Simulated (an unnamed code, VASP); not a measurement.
# Cross-check of Al between VASP and the unnamed code

One calculation is typed for both programs; each brings its own data sets. How far apart do they land? Of the first pair: The structure shown is the start of the unnamed-code relaxation below; VASP solves that cell, so the two are compared at the walk's first step.

Method: plane waves, with VASP 6.6.1 beside it; PBEsol, in the unnamed code.

### Step 1. The starting structure

The cell holds 3 atoms: 3 Al. Cell: a = 2.857 Å, b = 2.857 Å, c = 33.130 Å, α = 90.0°, β = 90.0°, γ = 120.0°. It derives from Al. Vacuum lies along c. The height across the vacuum is the one that the program set for its solve, not the one typed.

### Step 2. The unnamed code: relaxation, PBEsol

The unnamed code runs on its PAW soft_1 files.

The two programs are compared at the cell with which this relaxation starts, whose forces are those of its first step.

The input, input.yaml:

```yaml
crystal:
  lattice:
    - [2.85671, 0.0, 0.0]
    - [-1.42836, 2.47398, 0.0]
    - [0.0, 0.0, 17.66499]
  atoms:
    - { symbol: Al, position: [0.0, 0.0, 0.367959] }
    - { symbol: Al, position: [0.333333, 0.666667, 0.5] }
    - { symbol: Al, position: [0.666667, 0.333333, 0.632041] }
  periodic: [true, true, false]
kpoints:
  mp_grid: { grid: [18, 18, 1] }
hamiltonian:
  xc: pbesol
  pseudopotentials: { kind: paw, paw: { folder: soft_1 }, xc_functional: pbe }
scf:
  occupations: { method: gaussian, width: 0.1 }
output:
  forces: true
  stress: true
  eigenvalues: true
  write_density: true
  write_potential: true
  elf: true
  volumetric_format: npy
relax:
  adjacent_minimum: "off"
  f_tol: 0.005
  max_steps: 80
  cell: { stress_2d_tol: 0.02 }
```

Run with:

```
$ dft run input.yaml --threads 4 --pin off --max-ram 16384MiB --backend cpu --events-out ev --progress --plain --runs-dir out
```

Numbers of over 12 decimals in the logs are rounded to 6 here.

The program printed:

```text
Warning: crystal.periodic: the lattice vector that does not repeat stood 0.000° off the slab's normal, 17.665 Å along it as the deck builds it. The run solves the slab on a vector along the normal, 33.130 Å long, with every atom where it was (on the deck's vector they left 13.00 Å outside them, and the widest stretch free of ions among them is 2.33 Å). A fractional position that the run reports is one of the run's ce [...]
Warning: the atoms were moved onto the symmetric positions of the space group found under crystal.symmetry.tolerance 1.0e-5 (fractional; no operation is sought that the atoms, as they stand in a round, miss by more than twice it, and no atom is moved by as much as it), and the run uses the moved positions. Before a round's move an operation carried an atom to 3.30e-6 Å from where it should land, the largest such dist [...]
[...]
iter 1 solved again at ethr=1.32e-6 eV; its pass at ethr=3.10e-3 eV (dr2=1.19e-4 eV) is discarded
SCF iter   1: F=—  HF=-1572.852080 eV  |F-HF|=—  |Δ(HF+E_count)|=         —  Δρ=1.61e-4  dr2=1.19e-4  ethr=1.32e-6  ⟨swp⟩=4.0  Hψ=4303  notcnv=0
preconditioner: auto → LDOS  [metal: Δε(μ)=0.064 eV  Ē_g=7.169 eV  σ=0.100 eV  W_gap=0.34  n_scr=16 (ndim 8)  ℏωp=7.5 eV  f_vac=0.694  D(μ)=0.94/eV (n_scr^D=8)  β→1.0]
SCF iter   2: F=—  HF=-1572.852043 eV  |F-HF|=—  |Δ(HF+E_count)|=   3.74e-5  Δρ=3.74e-5  dr2=1.71e-5  ethr=1.32e-6  ⟨swp⟩=2.1  Hψ=491  notcnv=0
SCF iter   3: F=—  HF=-1572.852050 eV  |F-HF|=—  |Δ(HF+E_count)|=   7.35e-6  Δρ=1.57e-5  dr2=4.59e-6  ethr=1.90e-7  ⟨swp⟩=2.8  Hψ=531  notcnv=0
SCF iter   4: F=—  HF=-1572.852050 eV  |F-HF|=—  |Δ(HF+E_count)|=   3.96e-8  Δρ=5.40e-6  dr2=5.19e-7  ethr=5.10e-8  ⟨swp⟩=1.2  Hψ=354  notcnv=0
iter 5 did not close the SCF: its close was put off until two iterations running show no level that it waits for move by more than its bar (scf_convergence_deferred on its scf_iter line)
SCF iter   5: F=-1572.852050 eV  HF=-1572.852050 eV  |F-HF|=4.32e-9  |Δ(HF+E_count)|=   4.10e-8  Δρ=7.51e-7  dr2=2.81e-9  ethr=1.28e-9  ⟨swp⟩=16.6  Hψ=3740  notcnv=0
iter 6 did not close the SCF: its close was put off until two iterations running show no level that it waits for move by more than its bar (scf_convergence_deferred on its scf_iter line)
SCF iter   6: F=-1572.852050 eV  HF=-1572.852050 eV  |F-HF|=4.60e-10  |Δ(HF+E_count)|=   4.41e-9  Δρ=2.52e-7  dr2=1.25e-9  ethr=3.12e-11  ⟨swp⟩=8.8  Hψ=2372  notcnv=0
SCF iter   7: F=-1572.852050 eV  HF=-1572.852050 eV  |F-HF|=9.03e-11  |Δ(HF+E_count)|=  3.87e-10  Δρ=5.35e-8  dr2=4.40e-11  ethr=1.39e-11  ⟨swp⟩=8.3  Hψ=2058  notcnv=0
SCF 3 converged in 7 iterations: F = -1572.852050 eV  dr2 = 4.40e-11
relax step   3: F+E_penalty+E_count = -1572.85205015 eV  Δ(F+E_penalty+E_count) = -3.109e-4 eV  max|allowed force component| = 6.530e-3 eV/Å  Δτ_max = 0.0063 Å  P = +0.006 N/m  Ω = 223.188 Å³  energy of the carried Pulay correction = +4.209e-4 eV  fix = [c, alpha, beta]  reactions: c +0.000 N/m  (7 SCF iters, dr2 threshold 1.15e-7 eV, accepted)
[...]
relax step   4: F+E_penalty+E_count = -1572.85206450 eV  Δ(F+E_penalty+E_count) = -1.435e-5 eV  max|allowed force component| = 9.207e-4 eV/Å  Δτ_max = 0.0027 Å  P = +0.016 N/m  Ω = 223.231 Å³  energy of the carried Pulay correction = +4.193e-4 eV  fix = [c, alpha, beta]  reactions: c +0.000 N/m  (7 SCF iters, accepted)
[...]
relax step   5: F+E_penalty+E_count = -1572.85177573 eV  Δ(F+E_penalty+E_count) = +2.888e-4 eV  max|allowed force component| = 9.341e-4 eV/Å  Δτ_max = 0.0000 Å  P = +0.004 N/m  Ω = 223.231 Å³  fix = [c, alpha, beta]  reactions: c +0.000 N/m  stress off target by 3.73e-3 N/m on what of the cell is left free  SCF on the basis re-selected at this cell (its energy is not comparable with the rows above)  (6 SCF iters)
basis re-selected at this cell: Δ(F+E_penalty+E_count) = +2.888e-4 eV, ΔP = -0.013 N/m vs the last step (what re-selecting the basis moved, of the pressure what is left beyond the Pulay correction that the steps carried, after the strain that the cell walked since its last selection, with what the two solves' SCF thresholds leave and, on support functions, any second-order correction that the steps lacked; it is no m [...]
SCF converged after 6 iterations
Free energy (F): -1572.851776 eV
Harris-Foulkes:  -1572.851776 eV  (|F-HF|=1.59e-12)
Internal energy: -1572.847158 eV  (E = F + TS)
E sigma→0 (E₀):  -1572.849467 eV
Entropy (-TS):   -0.004618 eV (-1.539 meV/atom)
Fermi energy:    -3.769571 eV
--- Per-component energies (eV) ---
  E_band       = -72.867023
  E_kinetic    = 66.285690
  E_local      = -6467.477946  (includes V_loc(G=0)·N_el)
  E_nonlocal   = 30.822434
  E_hartree    = 3197.190488
  E_xc         = -111.003436
  E_vxc        = -86.406371  (∫ρ·V_xc dr)
  E_paw        = -1370.260556  (= ΣΔE_a)
  E_vpaw       = -10.471786  (= ΣTr[D̂ρ^β])
  E_aug_tail   = -0.000009  (compensation charges beyond the density's cutoff)
  E_ewald      = 3081.538759
  E_core_change = 0.057417  (= ΣΔE_core)
  E_smearing   = -0.004618  (= −TS)
  E_closure    = -0.000000  (closes the sum)
  Σ components = -1572.851776   (vs F -1572.851776, Δ=0.00e0)
--- Forces (eV/Å), atoms counted from 1 ---
  atom   1  Al    -0.00000000    -0.00000000    -0.00093412
  atom   2  Al     0.00000000     0.00000000     0.00000000
  atom   3  Al     0.00000000     0.00000000     0.00093412
  max |Σ_I F_I| component: 9.25e-18 eV/Å
--- 2D stress c σ (N/m, compression-positive) ---
        0.003729      -0.000000      -0.000000
       -0.000000       0.003729      -0.000000
       -0.000000      -0.000000       0.000000
  P = ½ c Tr σ = 0.0037 N/m
--- Band table (eV; the first three rows and the last of 37) ---
  k-point 0: bands = ["-14.7290", "-13.0441", "-10.4191", "-7.2582", "-3.7474", "-1.0913 (-1.0916°)", "-0.0990 (-0.1365°)", "0.4076", "0.9405"]
  k-point 1: bands = ["-14.6511", "-12.9668", "-10.3420", "-7.1848", "-3.6741", "-1.0161 (-1.0164°)", "-0.0208 (-0.0581°)", "0.4853", "1.0185"]
  k-point 2: bands = ["-14.4176", "-12.7351", "-10.1110", "-6.9646", "-3.4555", "-0.7926 (-0.7929°)", "0.2131 (0.1769°)", "0.7171", "1.2518"]
  k-point 36: bands = ["-6.6563", "-6.6563", "-6.4905", "-5.5429", "-4.7122", "-4.7122", "-2.1244", "-2.1244", "-1.8225"]
  ° read free of the cell's end (the report's vacuum.weakly_bound_levels)
--- Relaxed structure (4 steps of the walk, 4 accepted, 1 SCFs on fresh bases) ---
  F+E_penalty+E_count = -1572.85177573 eV   max|allowed force component| = 9.341e-4 eV/Å   (the final SCF, on the basis selected at the relaxed cell)
  cell:  # Å, volume = 223.2310 Å³
    - [2.789338, 2.818672855633606e-6, 0]
    - [-1.394671, 2.415636, 0]
    - [0, 0, 33.13001177836]
  atoms:
    - { symbol: Al, position: [0, 0, 0.196144] }
    - { symbol: Al, position: [0.333333, 0.666667, 0.266601] }
    - { symbol: Al, position: [0.666667, 0.333333, 0.337058] }
```

The job ended after 14 s (4 threads of Arm Neoverse V1, shared host; peak memory 0.51 GiB).

### Step 3. VASP: single point, PBEsol, start cell, pair 1

The same cell, functional, mesh and smearing now go to VASP, with its own data sets.

Lines of VASP's logs that name or quote its potential files are left out.

The input, INCAR:

```
SYSTEM = Al
PREC = Accurate
ENCUT = 400
EDIFF = 1E-06
NELM = 120
ISMEAR = 0
SIGMA = 0.1
LREAL = .FALSE.
ALGO = Normal
GGA = PS
NBANDS = 10
LORBIT = 11
LWAVE = .FALSE.
LCHARG = .FALSE.
ISIF = 2
LDIPOL = .TRUE.
IDIPOL = 3
DIPOL = 0.5 0.5 0.267
LVHAR = .TRUE.
LASPH = .TRUE.
GGA_COMPAT = .FALSE.
NELMDL = -8
KPAR = 2
```

The input, POSCAR:

```
Al
1.0
    2.8567080000      0.0000030000      0.0000000000
   -1.4283570000      2.4739800000      0.0000000000
    0.0000000000      0.0000000000     33.1300120000
Al
3
Direct
    0.0000000000      0.0000000000      0.1961964879
    0.3333333333      0.6666666667      0.2666010202
    0.6666666667      0.3333333333      0.3370055525
```

The input, KPOINTS:

```
Automatic mesh
0
Gamma
18 18 1
0 0 0
```

PAW data sets: Al (PBE family, release 64).

Run with:

```
$ mpirun -np 2 vasp_std
```

The program printed:

```text
[banner, memory and clock lines left out]
running    2 mpi-ranks, on    1 nodes
 distrk:  each k-point on    1 cores,    2 groups
 distr:  one band on    1 cores,    1 groups

 POSCAR found type information on POSCAR Al
 POSCAR found :  1 types and       3 ions
|                                                                             |
|               ----> ADVICE to this user running VASP <----                  |
|                                                                             |
|     You enforced a specific xc type in the INCAR file but a different       |
|     [... a line on the potential file left out ...]
|     I HOPE YOU KNOW WHAT YOU ARE DOING!                                     |
|                                                                             |

 LDA part: xc-table for (Slater+PW92), standard interpolation
 POSCAR, INCAR and KPOINTS ok, starting setup
 FFT: planning ... GRIDC
 FFT: planning ... GRID_SOFT
 FFT: planning ... GRID
 WAVECAR not read
 entering main loop
       N       E                     dE             d eps       ncg     rms          rms(c)
DAV:   1     0.225128867502E+02    0.22513E+02   -0.24557E+03   740   0.451E+02
DAV:   2    -0.111611672879E+02   -0.33674E+02   -0.29816E+02  1178   0.839E+01
DAV:   3    -0.119850384699E+02   -0.82387E+00   -0.80906E+00   940   0.148E+01
DAV:   4    -0.120094556156E+02   -0.24417E-01   -0.24394E-01  1186   0.328E+00
DAV:   5    -0.120098096360E+02   -0.35402E-03   -0.35400E-03  1054   0.402E-01
DAV:   6    -0.120098367586E+02   -0.27123E-04   -0.27122E-04  1188   0.993E-02
DAV:   7    -0.120098383777E+02   -0.16191E-05   -0.16193E-05  1106   0.186E-02
DAV:   8    -0.120098385431E+02   -0.16532E-06   -0.16505E-06   884   0.510E-03    0.268E+00
DAV:   9    -0.115361247417E+02    0.47371E+00   -0.19124E+00   788   0.452E+00    0.146E+00
DAV:  10    -0.114625423575E+02    0.73582E-01   -0.13715E-01   906   0.162E+00    0.602E-01
DAV:  11    -0.114429721533E+02    0.19570E-01   -0.27972E-02   918   0.701E-01    0.229E-01
DAV:  12    -0.114401853809E+02    0.27868E-02   -0.34915E-03   904   0.297E-01    0.111E-01
DAV:  13    -0.114395689614E+02    0.61642E-03   -0.12677E-03   858   0.159E-01    0.415E-02
DAV:  14    -0.114401005862E+02   -0.53162E-03   -0.12978E-03   840   0.119E-01    0.297E-02
DAV:  15    -0.114409582219E+02   -0.85764E-03   -0.56235E-04   810   0.102E-01    0.186E-02
DAV:  16    -0.114415730757E+02   -0.61485E-03   -0.10898E-04   828   0.533E-02    0.108E-02
DAV:  17    -0.114418454242E+02   -0.27235E-03   -0.14957E-05   870   0.196E-02    0.501E-03
DAV:  18    -0.114420163672E+02   -0.17094E-03   -0.18936E-05   836   0.143E-02    0.499E-03
DAV:  19    -0.114420393017E+02   -0.22934E-04   -0.13672E-06   814   0.400E-03    0.155E-03
DAV:  20    -0.114420818101E+02   -0.42508E-04   -0.40107E-06   796   0.554E-03    0.179E-03
DAV:  21    -0.114420930578E+02   -0.11248E-04   -0.91268E-07   806   0.262E-03    0.106E-03
DAV:  22    -0.114420958862E+02   -0.28284E-05   -0.39424E-08   736   0.797E-04    0.550E-04
DAV:  23    -0.114420992615E+02   -0.33753E-05   -0.83506E-08   704   0.741E-04    0.346E-04
DAV:  24    -0.114420998354E+02   -0.57393E-06   -0.31925E-09   652   0.220E-04
   1 F= -.11442100E+02 E0= -.11437707E+02  d E =-.878541E-02
```

From OUTCAR (step 3):

```text
ion  position               nearest neighbor table
   1  0.000  0.000  0.196-   2 2.86   2 2.86   2 2.86
   2  0.333  0.667  0.267-   3 2.86   1 2.86   3 2.86   1 2.86   1 2.86   3 2.86
   3  0.667  0.333  0.337-   2 2.86   2 2.86   2 2.86

  LATTYP: Found a hexagonal cell.
 ALAT       =     2.8567080000
 C/A-ratio  =    11.5972693044

 Subroutine GETGRP returns: Found 12 space group operations
 (whereof  6 operations were pure point group operations)

The static configuration has the point symmetry C_3v.
 The point group associated with its full space group is D_3d.

 Found     37 irreducible k-points:

   k-points           NKPTS =     37   k-points in BZ     NKDIM =     37   number of bands    NBANDS=     10

   dimension x,y,z NGX =    20 NGY =   20 NGZ =  216
   dimension x,y,z NGXF=    40 NGYF=   40 NGZF=  432

   ENCUT  =  400.0 eV  29.40 Ry    5.42 a.u.   4.66  4.66 54.03*2*pi/ulx,y,z

   NELECT =       9.0000    total number of electrons

 k-points in reciprocal lattice and weights: Automatic mesh
   0.00000000  0.00000000  0.00000000       0.003
   0.05555556 -0.00000000  0.00000000       0.019
   0.11111111 -0.00000000  0.00000000       0.019
   0.16666667  0.00000000  0.00000000       0.019
   0.22222222  0.00000000  0.00000000       0.019
   0.27777778 -0.00000000  0.00000000       0.019
   0.33333333 -0.00000000  0.00000000       0.019
   0.38888889 -0.00000000  0.00000000       0.019
   0.44444444  0.00000000  0.00000000       0.019
[...]
0.33333333  0.27777778  0.00000000       0.037
   0.33333333  0.33333333  0.00000000       0.006

 dipolmoment           0.000000      0.000000      0.000002 electrons x Angstroem

 average (electrostatic) potential at core
       1 -81.7473       2 -81.6749       3 -81.7473

 E-fermi :  -1.3630

 k-point     1 :       0.0000    0.0000    0.0000
  band No.  band energies     occupation
      1     -11.9631      2.00000
      2     -10.2731      2.00000
      3      -7.6416      2.00000
      4      -4.5276      2.00000
      5      -1.0317      0.00000
      6       1.5457      0.00000
      7       2.4126      0.00000
      8       2.6889      0.00000
      9       2.7543      0.00000
    ...

 k-point     2 :       0.0556   -0.0000    0.0000
  band No.  band energies     occupation
      1     -11.8887      2.00000
      2     -10.1992      2.00000
      3      -7.5680      2.00000
      4      -4.4574      2.00000
      5      -0.9618      0.00000
      6       1.6176      0.00000
      7       2.4877      0.00000
      8       2.7641      0.00000
      9       2.8293      0.00000
    ...

 k-point     3 :       0.1111   -0.0000    0.0000
  band No.  band energies     occupation
      1     -11.6657      2.00000
      2      -9.9780      2.00000
      3      -7.3474      2.00000
      4      -4.2471      2.00000
      5      -0.7530      0.00000
      6       1.8309      0.00000
      7       2.7127      0.00000
      8       2.9892      0.00000
      9       3.0539      0.00000
    ...

  Total       -1.5918464     -1.5918462     -0.2022220      0.0000003     -0.0000000     -0.0000000
  in kB      -10.8925074    -10.8925056     -1.3837418      0.0000018     -0.0000000     -0.0000000
  external PRESSURE =      -7.7229183 kB  Pullay stress =       0.0000000 kB

  energy-cutoff  :      400.00
  volume of cell :      234.14
      direct lattice vectors                 reciprocal lattice vectors
     2.856708000  0.000003000  0.000000000     0.350053066  0.202103795  0.000000000
    -1.428357000  2.473980000  0.000000000    -0.000000424  0.404206741  0.000000000
     0.000000000  0.000000000 33.130012000     0.000000000  0.000000000  0.030184112

 POSITION                                       TOTAL-FORCE (eV/Angst)
 -----------------------------------------------------------------------------------
      0.00000      0.00000      6.49999         0.000000      0.000000      0.041786
     -0.00000      1.64932      8.83249        -0.000000      0.000000      0.000000
      1.42835      0.82466     11.16500        -0.000000      0.000000     -0.041786
 -----------------------------------------------------------------------------------
    total drift:                                0.000000     -0.000000     -0.000005

  FREE ENERGIE OF THE ION-ELECTRON SYSTEM (eV)
  ---------------------------------------------------
  free  energy   TOTEN  =       -11.4420998354 eV

  energy  without entropy=      -11.4333144225  energy(sigma->0) =      -11.43770713

 vacuum level on the upper side and lower side of the slab         2.555         2.555

 total charge
# of ion       s       p       d       tot
------------------------------------------
    1        0.452   0.310   0.000   0.762
    2        0.431   0.343   0.000   0.774
    3        0.452   0.310   0.000   0.762
--------------------------------------------------
tot          1.335   0.962   0.000   2.297

[... 3 further parts left out ...]
```

The run ends at a pressure of -0.77 GPa, with forces up to 0.042 eV/Å.

### Step 4. Differences

Known differences besides the potentials themselves: the unnamed code cuts the interaction across the vacuum, VASP repeats the sheet with a dipole correction (LDIPOL); the unnamed code makes its cores anew for this functional, VASP keeps those of its PBE data sets; the unnamed code takes its cutoff from its data sets, VASP runs at 400 eV. Total energies have different zeros and are not compared.

The largest component of a force difference here is 4 meV/Å. Where the cell holds vacuum, a pressure given here is an average over it and none of the material.

### Step 5. The unnamed code: relaxation, PBEsol

This run makes the geometry at which the two programs are then compared.

The structure compared here is the end of the unnamed-code relaxation.

This is the run of step 2 again, met here at its other cell.

### Step 6. VASP: single point, PBEsol, relaxed cell, pair 2

The same cell, functional, mesh and smearing now go to VASP, with its own data sets.

INCAR is that of step 3.

The input, POSCAR:

```
Al
1.0
    2.7893380429      0.0000028187      0.0000000000
   -1.3946714625      2.4156361956      0.0000000000
    0.0000000000      0.0000000000     33.1300117784
Al
3
Direct
    0.0000000000      0.0000000000      0.1961440115
    0.3333333333      0.6666666667      0.2666010220
    0.6666666667      0.3333333333      0.3370580325
```

KPOINTS is that of step 3.

Run with:

```
$ mpirun -np 2 vasp_std
```

The program printed:

```text
[banner, memory and clock lines left out]
running    2 mpi-ranks, on    1 nodes
[...]
[... a notice as in an earlier step ...]

 LDA part: xc-table for (Slater+PW92), standard interpolation
 POSCAR, INCAR and KPOINTS ok, starting setup
[...]
entering main loop
       N       E                     dE             d eps       ncg     rms          rms(c)
DAV:   1     0.250171427088E+02    0.25017E+02   -0.25673E+03   740   0.465E+02
DAV:   2    -0.112693185315E+02   -0.36286E+02   -0.32617E+02  1160   0.875E+01
DAV:   3    -0.120924906676E+02   -0.82317E+00   -0.81643E+00   978   0.155E+01
DAV:   4    -0.121134583197E+02   -0.20968E-01   -0.20946E-01  1098   0.312E+00
[...]
DAV:  22    -0.114802879965E+02   -0.35607E-05   -0.64766E-08   796   0.836E-04    0.450E-04
DAV:  23    -0.114802907867E+02   -0.27902E-05   -0.11881E-07   692   0.658E-04    0.123E-04
DAV:  24    -0.114802916532E+02   -0.86647E-06   -0.41418E-09   678   0.232E-04
   1 F= -.11480292E+02 E0= -.11477989E+02  d E =-.460608E-02
```

[end of part 1 of 2]

[Lines on the potential files, build, host, timing and source positions are cut from VASP's logs without a mark.]

[Logs are printed without paths, hosts, clocks, repeated set-up lines and the standing remarks that a program may print on its own settings, such as how far it seeks lower states.]

[Hosts, paths, dates, database ids (printed as entryN), source tags and the programs' standing remarks are cut or masked in the printed files.]

[VASP runs that did not converge can be left out without a line of their own.]
